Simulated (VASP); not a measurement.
# KFeSi (P-6m2) in VASP: elastic constants with PBEsol+U

Aim: the elastic constants of KFeSi with PBEsol+U.

Program: VASP 6.6.1. These are calculated values, not measurements. Logs are shortened: lines on timing, memory, paths and dates and some standing lists are left out, and cuts for length are marked.

## (1) Starting point

It takes space group P-6m2 (No. 187, hexagonal). The conventional cell has a = 4.276 Å, b = 4.276 Å, c = 4.286 Å, α = 90.00°, β = 90.00°, γ = 120.00°. Around K (site symmetry -6m2) lie 3 Si at 2.47 Å. Fe (site symmetry -6m2) is surrounded by 6 Si at 3.27 Å and 6 K at 3.27 Å. Si (site symmetry -6m2) is surrounded by 3 K at 2.47 Å.

The cell was built by a generator and needn't be a form met in nature.

## (2) Elastic constants, PBEsol+U, collinear spin, random start

POSCAR reads:

```
KFeSi
1.0
    4.2756079900      0.0000000000      0.0000000000
   -2.1378039900      3.7027851400      0.0000000000
    0.0000000000      0.0000000000      4.2862818400
K Fe Si
1 1 1
Direct
    0.3333333300      0.6666666700      0.5000000000
    0.6666666700      0.3333333300      0.0000000000
    0.0000000000      0.0000000000      0.5000000000
```

INCAR.step1 reads:

```
PREC = Accurate
ENCUT = 600
EDIFF = 1E-8
ISMEAR = 1
SIGMA = 0.2
LREAL = False
LASPH = True
NELM = 100
ALGO = Normal
ISIF = 3
LWAVE = False
LCHARG = False
ISPIN = 2
MAGMOM = 0 2.13 0
LORBIT = 11
LMAXMIX = 4
LDAU = True
LDAUTYPE = 2
LDAUL = -1 2 -1
LDAUU = 0 7 0
LDAUJ = 0 0 0
LDAUPRINT = 1
GGA = PS
IBRION = 2
NSW = 40
EDIFFG = -0.002
```

INCAR.step2 reads:

```
PREC = Accurate
ENCUT = 600
EDIFF = 1E-8
ISMEAR = 1
SIGMA = 0.2
LREAL = False
LASPH = True
NELM = 100
ALGO = Normal
ISIF = 3
LWAVE = False
LCHARG = False
ISPIN = 2
MAGMOM = 0 2.13 0
LORBIT = 11
LMAXMIX = 4
LDAU = True
LDAUTYPE = 2
LDAUL = -1 2 -1
LDAUU = 0 7 0
LDAUJ = 0 0 0
LDAUPRINT = 1
GGA = PS
IBRION = 6
NFREE = 2
POTIM = 0.015
NSW = 1
```

KPOINTS reads:

```
Automatic mesh
0
Gamma
  5 5 5
```

Potentials or basis: VASP PAW PBE potentials, release 64 (K_sv, Fe_pv, Si).

The run is started by

```console
$ cat potpaw_PBE.64/K_sv/POTCAR potpaw_PBE.64/Fe_pv/POTCAR potpaw_PBE.64/Si/POTCAR > POTCAR
$ cp INCAR.step1 INCAR
$ mpirun -np 1 vasp_std > vasp.out
$ cp CONTCAR POSCAR
$ cp INCAR.step2 INCAR
$ mpirun -np 1 vasp_std > vasp.out
```

OUTCAR:

```text
PREC = Accurate
   ENCUT = 600
   EDIFF = 1E-8
   ISMEAR = 1
   LREAL = False
   LASPH = True
   NELM = 100
   ISIF = 3
   ISPIN = 2
   LORBIT = 11
   GGA = PS
   IBRION = 6
   NFREE = 2
   POTIM = 0.015
   NSW = 1

 ion  position               nearest neighbor table
   1  0.333  0.667  0.500-   3 3.07   3 3.07   3 3.07
   2  0.667  0.333  0.000-
   3  0.000  0.000  0.500-   1 3.07   1 3.07   1 3.07

  LATTYP: Found a hexagonal cell.
 ALAT       =     5.3101341398
 C/A-ratio  =     0.5256130631

  Lattice vectors:

 A1 = (   5.3101341398,   0.0000000012,   0.0000000000)
 A2 = (  -2.6550670626,   4.5987110686,   0.0000000000)
 A3 = (   0.0000000000,   0.0000000000,   2.7910758709)

Analysis of symmetry for initial positions (statically):
=====================================================================
 Subroutine PRICEL returns:
 Original cell was already a primitive cell.

 Routine SETGRP: Setting up the symmetry group for a
 hexagonal supercell.

 Subroutine GETGRP returns: Found 12 space group operations
 (whereof 12 operations were pure point group operations)
 out of a pool of 24 trial point group operations.

The static configuration has the point symmetry D_3h.

Analysis of symmetry for dynamics (positions and initial velocities):
=====================================================================
 Subroutine PRICEL returns:
 Original cell was already a primitive cell.

 Routine SETGRP: Setting up the symmetry group for a
 hexagonal supercell.

 Subroutine GETGRP returns: Found 12 space group operations
 (whereof 12 operations were pure point group operations)
 out of a pool of 24 trial point group operations.

The dynamic configuration has the point symmetry D_3h.

Analysis of structural, dynamic, and magnetic symmetry:
[... 1039 lines left out ...]
 k-point     1 :       0.0000    0.0000    0.0000
  band No.  band energies     occupation
      1     -53.0718      1.00000
      2     -53.0718      1.00000
      3     -51.2919      1.00000
      4     -27.0103      1.00000
      5     -10.5688      1.00000
      6     -10.5688      1.00000
[... 820 lines left out ...]
  FREE ENERGIE OF THE ION-ELECTRON SYSTEM (eV)
  ---------------------------------------------------
  free  energy   TOTEN  =        -9.3948691230 eV

  energy  without entropy=       -9.3872871774  energy(sigma->0) =       -9.39234181

 INTERNAL STRAIN TENSORS FROM STRAINED CELLS
 ============================================

 INTERNAL STRAIN TENSOR FOR ION    1 for displacements in x,y,z  (eV/Angst):
          X           Y           Z          XY          YZ          ZX
  --------------------------------------------------------------------------------
  x     0.00000    -0.00000     0.00000     0.38369     0.00000    -0.00000
  y     0.39426    -0.38246    -0.00000    -0.00011     0.00946    -0.00030
  z     0.00000     0.00000     0.00000     0.00000    -0.00135     0.00000

 INTERNAL STRAIN TENSORS FROM DISPLACED ATOMS
 ============================================

 INTERNAL STRAIN TENSOR FOR ION    1 for displacements in x,y,z  (eV/Angst):
          X           Y           Z          XY          YZ          ZX
  --------------------------------------------------------------------------------
  x     0.00000    -0.00000     0.00000     0.37521     0.00000     0.00000
  y     0.37521    -0.37521    -0.00000    -0.00000     0.00000     0.00000
  z     0.00000     0.00000     0.00000     0.00000    -0.00000     0.00000

 INTERNAL STRAIN TENSOR FOR ION    3 for displacements in x,y,z  (eV/Angst):
          X           Y           Z          XY          YZ          ZX
  --------------------------------------------------------------------------------
  x    -0.00000     0.00000    -0.00000    -5.50839     0.00000     0.00000
  y    -5.50839     5.50839     0.00000     0.00000     0.00000     0.00000
  z     0.00000     0.00000     0.00000     0.00000     0.00000    -0.00000

 Eigenvectors and eigenvalues of the dynamical matrix
 ----------------------------------------------------

   1 f  =    6.598691 THz    41.460796 2PiTHz  220.108627 cm-1    27.289979 meV
             X         Y         Z           dx          dy          dz
     -0.000000  3.065807  1.395538    -0.342634   -0.716937   -0.000000
      2.655067  1.532904  0.000000     0.123273    0.257940   -0.000000
      0.000000  0.000000  1.395538     0.230954    0.483254   -0.000000
[... 43 lines left out ...]
   9 f/i=    3.450379 THz    21.679368 2PiTHz  115.092240 cm-1    14.269613 meV
             X         Y         Z           dx          dy          dz
     -0.000000  3.065807  1.395538     0.000000    0.000000   -0.574242
      2.655067  1.532904  0.000000     0.000000    0.000000   -0.094682
      0.000000  0.000000  1.395538     0.000000    0.000000    0.813192

--------------------------------------------------------------------------------------------------------

 ELASTIC MODULI CONTR FROM IONIC RELAXATION (kBar)
 Direction    XX          YY          ZZ          XY          YZ          ZX
 --------------------------------------------------------------------------------
 XX        -743.8694    743.8694      0.0000     -0.0000     -0.0000      0.0000
 YY         743.8694   -743.8694     -0.0000     -0.0000      0.0000     -0.0000
 ZZ           0.0000     -0.0000     -0.0000     -0.0000      0.0000      0.0000
 XY          -0.0000     -0.0000     -0.0000   -743.8694      0.0000     -0.0000
 YZ          -0.0000      0.0000      0.0000      0.0000     -0.0000     -0.0000
 ZX           0.0000     -0.0000      0.0000     -0.0000     -0.0000     -0.0000
 --------------------------------------------------------------------------------

 TOTAL ELASTIC MODULI (kBar)
 Direction    XX          YY          ZZ          XY          YZ          ZX
 --------------------------------------------------------------------------------
 XX        -180.7865    959.8704     38.6562     -0.0000     -0.0000     -0.0000
 YY         959.8704   -180.7865     38.6562     -0.0000      0.0000     -0.0000
 ZZ          38.6562     38.6562   1174.8867      0.0000     -0.0000     -0.0000
 XY          -0.0000     -0.0000      0.0000   -570.3284      0.0000     -0.0000
 YZ           0.0000      0.0000     -0.0000      0.0000    -77.5595     -0.0000
 ZX          -0.0000     -0.0000     -0.0000     -0.0000     -0.0000    -77.4104
 --------------------------------------------------------------------------------

 total charge

# of ion       s       p       d       tot
------------------------------------------
    1        1.986   5.570   0.079   7.635
    2        0.381   6.159   5.777  12.318
    3        0.864   0.680   0.000   1.544
--------------------------------------------------
tot          3.231  12.409   5.857  21.497

 magnetization (x)

# of ion       s       p       d       tot
------------------------------------------
    1       -0.004  -0.004  -0.010  -0.019
    2        0.047   0.019   3.684   3.750
    3        0.009  -0.080   0.000  -0.070
--------------------------------------------------
tot          0.052  -0.065   3.674   3.661
```

It took 62 min on 1 thread of Intel Xeon Platinum 8488C (Sapphire Rapids), shared host; peak memory 0.41 GiB.

Results:

```
Relaxed volume                                          : 22.72 Å³/atom
Relaxed cell                                            : a = 5.310 Å, b = 5.310 Å, c = 2.791 Å, α = 90.00°, β = 90.00°, γ = 120.00°
Space group after relaxing (to 0.05 Å)                  : P-6m2 (No. 187)
Net moment                                              : 3.55 μB per cell
Site moments                                            : K -0.02; Fe +3.75; Si -0.07 μB
Valence electrons inside the program's atomic spheres   : K 7.63; Fe 12.32; Si 1.54
Voigt bulk modulus                                      : 32 GPa
Highest phonon frequency at Γ, LO-TO splitting left out : 220 cm⁻¹
Most unstable mode                                      : 115i cm⁻¹
```

Step by step:
```
step  energy change (eV)  largest force (eV/Å)  pressure (GPa)  volume (Å³)
   1              0.0000                0.0000           10.06        67.86
   2             -1.3834                0.0000           -0.32        81.88
   3             -1.5790                0.0000           -2.55        87.73
   4             -1.6509                0.0000           -5.17        99.26
   5             -1.6590                0.0000           -4.12        93.55
   6             -2.2079                0.0000           -4.69        84.98
   7             -0.4407                0.0000           19.51        57.44
   8             -1.9304                0.0000           -4.66        80.24
   9             -3.3366                0.0000            0.14        69.08
  10             -3.3456                0.0000           -1.88        72.67
  11             -3.3618                0.0000           -1.22        71.29
  12             -3.3624                0.0000           -0.97        70.82
  13             -3.3751                0.0000           -0.24        68.73
  14             -3.3754                0.0000           -0.09        68.33
  15             -3.3755                0.0000            0.03        68.11
  16             -3.3755                0.0000            0.00        68.16
```

Final structure:
```yaml
crystal:
  lattice:
    - [5.31013, 0.00000, 0.00000]
    - [-2.65507, 4.59871, 0.00000]
    - [0.00000, 0.00000, 2.79108]
  atoms:
    - { symbol: K, position: [0.33333, 0.66667, 0.50000] }
    - { symbol: Fe, position: [0.66667, 0.33333, 0.00000] }
    - { symbol: Si, position: [0.00000, 0.00000, 0.50000] }
```

Phonon frequencies in cm⁻¹ (negative: imaginary):
```tsv
q point	frequencies
(0.000, 0.000, 0.000)	-115 -1 -1 -1 55 111 111 220 220
```

Elastic tensor in Voigt notation (GPa, in the Cartesian axes of the cell as first typed):
```
-18  96   4   0   0   0
 96 -18   4   0   0   0
  4   4 118   0   0   0
  0   0   0  -8   0   0
  0   0   0   0  -8   0
  0   0   0   0   0 -57
```

Eigenvalues of the final occupation matrices:
```csv
site,spin,trace,eigenvalues
site 2 d,1,4.74,0.94 0.95 0.95 0.95 0.95
site 2 d,2,1.05,0.03 0.03 0.04 0.04 0.91
```

Clamped-ion elastic tensor (GPa):
```
 56  22   4   0   0   0
 22  56   4   0   0   0
  4   4 118   0   0   0
  0   0   0  -8   0   0
  0   0   0   0  -8   0
  0   0   0   0   0  17
```

Note on the elastic constants: the cell is under a pressure of 0.16 GPa, the mean of the first three numbers on the first "in kB" line of OUTCAR. By convention, VASP's IBRION = 6 tables give the curvature of the energy in logarithmic strain, while the moduli and stability follow from the slopes of stress against strain. In a stressed cell the two differ by the pressure in the nine constants of the upper-left block (C11, C12, …, C33). So 0.16 GPa was added to those nine, and the others, such as C44, are unchanged. The table in the OUTCAR excerpt is as VASP printed it.

Caveat: some modes are imaginary; the elastic tensor has a negative eigenvalue, so either the cell is unstable as it stands or the mesh is too thin; the PAW data sets were made with another functional, which shifts forces and pressure a little; the U is typed as a test and isn't derived for this compound. The state reached can hang on the start; a lower one may exist.
